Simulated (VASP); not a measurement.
Here is the system:

```xyz
2
Lattice="0.0000 3.2276 3.2276 3.2276 0.0000 3.2276 3.2276 3.2276 0.0000" Properties=species:S:1:pos:R:3 pbc="T T T"
Sn     0.0000     0.0000     0.0000
Sn     1.6138     1.6138     1.6138
```

These are optB86b-vdW, VASP's PBE PAW potentials (set 64) (plane waves; VASP 6.6.1) values and carry that method's errors. Run with 520 eV cut-off, 10×10×10 Γ-centred mesh, first-order Methfessel-Paxton smearing of 0.10 eV, potentials Sn_d.

Question: Give the stress tensor in GPa (positive for a compressed cell).

Answer: 
```
2.73  0.00  0.00
0.00  2.73  0.00
0.00  0.00  2.73
```
The pressure is its mean diagonal, 2.73 GPa.

The compound is Sn in the diamond structure, grey tin, stable below 13 °C. This cell is one point of a volume scan, at 0.94 of the reference volume.
